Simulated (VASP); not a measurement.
Level of theory: AM05 GGA, VASP's PBE PAW potentials (set 64) (plane waves; VASP 6.6.1).

VASP ran on this input.

### KPOINTS
```
k-points along high-symmetry lines
10
Line-mode
Reciprocal
  0.000000   0.000000   0.000000 ! GAMMA
  0.000000   0.500000   0.000000 ! M

  0.000000   0.500000   0.000000 ! M
 -0.333333   0.666667   0.000000 ! K

 -0.333333   0.666667   0.000000 ! K
  0.000000   0.000000   0.000000 ! GAMMA

  0.000000   0.000000   0.000000 ! GAMMA
  0.000000   0.000000   0.500000 ! A

  0.000000   0.000000   0.500000 ! A
  0.000000   0.500000   0.500000 ! L

  0.000000   0.500000   0.500000 ! L
 -0.333333   0.666667   0.500000 ! H

 -0.333333   0.666667   0.500000 ! H
  0.000000   0.000000   0.500000 ! A

  0.000000   0.500000   0.500000 ! L
  0.000000   0.500000   0.000000 ! M

 -0.333333   0.666667   0.500000 ! H
 -0.333333   0.666667   0.000000 ! K
```

**INCAR**
```
SYSTEM  =  Be
PREC  =  Accurate; ENCUT  =  520; LREAL  =  F
LASPH  =  T; ICHARG  =  11
EDIFF  =  1E-7; NELM  =  100; ALGO  =  Normal
ISMEAR  =  0; SIGMA  =  0.05
GGA  =  AM
LWAVE  =  F; LCHARG  =  F; LORBIT  =  11
```

### POSCAR
```
Be
1
    1.1309072678    -1.9587886783     0.0000000000
    1.1309072678     1.9587886783     0.0000000000
    0.0000000000     0.0000000000     3.5594349254
Be
2
Direct
  0.3333330000   0.6666670000   0.2500000000
  0.6666670000   0.3333330000   0.7500000000
```

POTCAR, in this order: Be (PBE.64 set). Program: vasp_std. Read from the step before: CHGCAR.

The run wrote:

### OUTCAR
```
 ion  position               nearest neighbor table
   1  0.333  0.667  0.250-   2 2.21   2 2.21   2 2.21   2 2.21   2 2.21   2 2.21
   2  0.667  0.333  0.750-   1 2.21   1 2.21   1 2.21   1 2.21   1 2.21   1 2.21
  LATTYP: Found a hexagonal cell.
 ALAT       =     2.2618143900
 C/A-ratio  =     1.5737077902
 Subroutine PRICEL returns:
 Original cell was already a primitive cell.
 Subroutine GETGRP returns: Found 24 space group operations
The static configuration has the point symmetry D_3d.
 The point group associated with its full space group is D_6h.
The dynamic configuration has the point symmetry D_3d.
 Subroutine INISYM returns: Found 24 space group operations
   k-points           NKPTS =     90   k-points in BZ     NKDIM =     90   number of bands    NBANDS=      6
   number of dos      NEDOS =    301   number of ions     NIONS =      2
   total plane-waves  NPLWV =   9072
   dimension x,y,z NGX =    18 NGY =   18 NGZ =   28
   dimension x,y,z NGXF=    36 NGYF=   36 NGZF=   56
   ions per type =               2
   PREC   = accura    normal or accurate (medium, high low for compatibility)
   ISTART =      0    job   : 0-new  1-cont  2-samecut
   ICHARG =     11    charge: 1-file 2-atom 10-const
   ISPIN  =      1    spin polarized calculation?
   LNONCOLLINEAR =      F non collinear calculations
   LSORBIT =      F    spin-orbit coupling
...
```

**OSZICAR**
```
       N       E                     dE             d eps       ncg     rms          rms(c)
DAV:   1    -0.220969415749E+01   -0.22097E+01   -0.18068E+03  1092   0.535E+02
DAV:   2    -0.706424307676E+01   -0.48545E+01   -0.44878E+01  1734   0.631E+01
DAV:   3    -0.709149501989E+01   -0.27252E-01   -0.26708E-01  1398   0.421E+00
DAV:   4    -0.709163041317E+01   -0.13539E-03   -0.13053E-03  1554   0.148E-01
DAV:   5    -0.709163075160E+01   -0.33843E-06   -0.33871E-06  1398   0.451E-03
DAV:   6    -0.709163075306E+01   -0.14605E-08   -0.11810E-08  1416   0.248E-04
   1 F= -.70916308E+01 E0= -.70901783E+01  d E =-.290492E-02
```

### OUTCAR
```
 val. band max:        6.0668438716   @ k =  -0.3333   0.6667   0.0000

 cond. band min:       6.2406283841   @ k =  -0.3333   0.6667   0.3889



 k-point     1 :       0.0000    0.0000    0.0000
  band No.  band energies     occupation
      1      -4.2936      2.00000
      2       2.5873      2.00000
      3       8.2204      0.00000
      4      23.1216      0.00000
      5      23.1216      0.00000
      6      25.9585      0.00000

 k-point     2 :       0.0000    0.0556    0.0000
  band No.  band energies     occupation
      1      -4.2052      2.00000
      2       2.7040      2.00000
      3       8.2453      0.00000
      4      22.3721      0.00000
      5      22.5524      0.00000
      6      25.9739      0.00000

 k-point     3 :       0.0000    0.1111    0.0000
  band No.  band energies     occupation
      1      -3.9399      2.00000
      2       3.0535      2.00000
      3       8.3141      0.00000
      4      20.5569      0.00000
      5      21.4216      0.00000
      6      25.9356      0.00000

 k-point     4 :       0.0000    0.1667    0.0000
  band No.  band energies     occupation
      1      -3.4973      2.00000
      2       3.6349      2.00000
      3       8.4018      0.00000
      4      18.3376      0.00000
      5      20.2284      0.00000
      6      25.6554      0.00000

 k-point     5 :       0.0000    0.2222    0.0000
  band No.  band energies     occupation
      1      -2.8776      2.00000
      2       4.4458      2.00000
      3       8.4367      0.00000
      4      16.1648      0.00000
      5      19.1344      0.00000
      6      24.1785      0.00000

 k-point     6 :       0.0000    0.2778    0.0000
  band No.  band energies     occupation
      1      -2.0821      2.00000
      2       5.4818      2.00000
      3       8.2390      0.00000
      4      14.4033      0.00000
      5      18.2014      0.00000
      6      21.7869      0.00000

...
```

The density is held fixed in this step, so its total energy and stress have no physical meaning.

The compound is Be in the hcp structure. It was relaxed first. Be is a metal: the band edges in the log are only the highest filled and lowest empty levels at the k-points sampled along the path, and the space between them is no band gap.
